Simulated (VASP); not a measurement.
OSZICAR of a VASP run on ZrS2 (space group P-3m1):

### OSZICAR
```
       N       E                     dE             d eps       ncg     rms          rms(c)
DAV:   1     0.145592259572E+03    0.14559E+03   -0.10534E+04   768   0.114E+03
DAV:   2    -0.178554486879E+02   -0.16345E+03   -0.16169E+03  1024   0.288E+02
DAV:   3    -0.251823447786E+02   -0.73269E+01   -0.73193E+01  1312   0.591E+01
DAV:   4    -0.253427270224E+02   -0.16038E+00   -0.16037E+00  1096   0.751E+00
DAV:   5    -0.253464266905E+02   -0.36997E-02   -0.36996E-02  1240   0.863E-01    0.183E+01
DAV:   6    -0.234821679998E+02    0.18643E+01   -0.79218E+00   888   0.158E+01    0.894E+00
DAV:   7    -0.233908623595E+02    0.91306E-01   -0.63692E-01  1184   0.476E+00    0.377E+00
DAV:   8    -0.233848340903E+02    0.60283E-02   -0.72428E-02  1040   0.175E+00    0.712E-01
DAV:   9    -0.233835484988E+02    0.12856E-02   -0.88544E-03   976   0.692E-01    0.398E-01
DAV:  10    -0.233835904806E+02   -0.41982E-04   -0.17303E-03  1168   0.317E-01    0.214E-01
DAV:  11    -0.233835435853E+02    0.46895E-04   -0.14846E-04  1008   0.933E-02    0.536E-02
DAV:  12    -0.233835453745E+02   -0.17892E-05   -0.22483E-05   992   0.308E-02    0.208E-02
DAV:  13    -0.233835445945E+02    0.78003E-06   -0.38332E-06   848   0.106E-02
   1 F= -.23383545E+02 E0= -.23383545E+02  d E =-.233835E+02
       N       E                     dE             d eps       ncg     rms          rms(c)
DAV:   1    -0.233847741481E+02   -0.12288E-02   -0.45994E-02   776   0.193E+00    0.317E-01
DAV:   2    -0.233839654778E+02    0.80867E-03   -0.30639E-03   944   0.416E-01    0.116E-01
DAV:   3    -0.233837453759E+02    0.22010E-03   -0.64328E-04  1048   0.213E-01    0.423E-02
DAV:   4    -0.233837389766E+02    0.63993E-05   -0.87675E-05  1272   0.566E-02    0.336E-02
DAV:   5    -0.233837427892E+02   -0.38127E-05   -0.11376E-05  1280   0.205E-02    0.127E-02
DAV:   6    -0.233837437923E+02   -0.10031E-05   -0.67763E-06  1176   0.167E-02    0.379E-03
DAV:   7    -0.233837438466E+02   -0.54290E-07   -0.25468E-07   504   0.417E-03
   2 F= -.23383744E+02 E0= -.23383744E+02  d E =-.199252E-03
       N       E                     dE             d eps       ncg     rms          rms(c)
DAV:   1    -0.233837495582E+02   -0.57659E-05   -0.23097E-04   816   0.137E-01    0.221E-02
DAV:   2    -0.233837456422E+02    0.39159E-05   -0.15343E-05   944   0.293E-02    0.818E-03
DAV:   3    -0.233837445474E+02    0.10948E-05   -0.30874E-06   896   0.150E-02    0.304E-03
DAV:   4    -0.233837444951E+02    0.52355E-07   -0.38850E-07   480   0.467E-03
   3 F= -.23383744E+02 E0= -.23383744E+02  d E =-.199901E-03
       N       E                     dE             d eps       ncg     rms          rms(c)
DAV:   1    -0.233842360169E+02   -0.49147E-03   -0.23725E-02   776   0.132E+00    0.187E-01
DAV:   2    -0.233838571297E+02    0.37889E-03   -0.19434E-03   928   0.320E-01    0.758E-02
DAV:   3    -0.233837871903E+02    0.69939E-04   -0.20984E-04  1088   0.101E-01    0.328E-02
DAV:   4    -0.233837795926E+02    0.75977E-05   -0.33978E-05  1208   0.369E-02    0.206E-02
DAV:   5    -0.233837796353E+02   -0.42676E-07   -0.41613E-06  1008   0.139E-02
   4 F= -.23383780E+02 E0= -.23383780E+02  d E =-.351402E-04
```

**Question.** Which electronic solver shows in the log?

**Answer.** It is blocked Davidson (ALGO = Normal, or the opening steps of other solvers). The INCAR had ALGO = Normal.

**Question.** Can the final energy be trusted as converged?

**Answer.** The run converged. It stopped with EDIFF = 1E-6, NELM = 100, NSW = 60 and EDIFFG = -0.02 after 4 ionic steps (LDA (Ceperley-Alder, Perdew-Zunger), plane waves, VASP's LDA PAW potentials (set 64)).

The structure comes from a computed database's ZrS2 entry (P-3m1); how it stands against other phases isn't given here. This run relaxes it. Symmetry was kept, so distortions that lower it aren't found. The start is the result of an earlier pass.
